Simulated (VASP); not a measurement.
Given:

```xyz
4
Lattice="1.6476 -5.4645 0.0000 1.6476 5.4645 0.0000 0.0000 0.0000 4.5432" Properties=species:S:1:pos:R:3 pbc="T T T"
P      1.6476     1.0477     4.1397
P      1.6476    -1.0477     0.4035
P      1.6476     4.4168     1.8681
P      1.6476    -4.4168     2.6751
```

Level of theory: PBE GGA, VASP's PBE PAW potentials (set 64) (plane waves; VASP). Run with 300 eV cut-off, 8×8×6 Γ-centred mesh, Gaussian smearing of 0.14 eV, potentials P.

Question: The ions, cell shape and volume are relaxed. Predict the relaxed structure.

Answer: 
```xyz
4
Lattice="1.6547 -5.5192 0.0000 1.6547 5.5192 0.0000 0.0000 0.0000 4.5218" Properties=species:S:1:pos:R:3 pbc="T T T"
P      1.6547     1.0619     4.1361
P      1.6547    -1.0619     0.3856
P      1.6547     4.4573     1.8753
P      1.6547    -4.4573     2.6465
```
Space group Cmce (64), at a tolerance of 0.03 Å.

Question: How do energy and volume change from the first to the last step?

Answer: The energy (σ→0) changes by -3.2 meV/atom and the volume by +1.0 %, in 8 ionic steps.

The structure comes from a computed database's P entry; how it stands against other phases isn't given here. This run relaxes it. It is layered black phosphorus, whose layers are held together largely by dispersion, which PBE lacks. The plane-wave basis was also kept fixed while the cell changed, so Pulay stress at this low cut-off can shift the soft interlayer spacing and the volume by as much as the change shown. Symmetry was kept, so distortions that lower it aren't found. The run is one of a series of settings (EDIFFG = -0.01, IBRION = 2, ISIF = 3, NSW = 50 against the base run), some of them coarse on purpose.
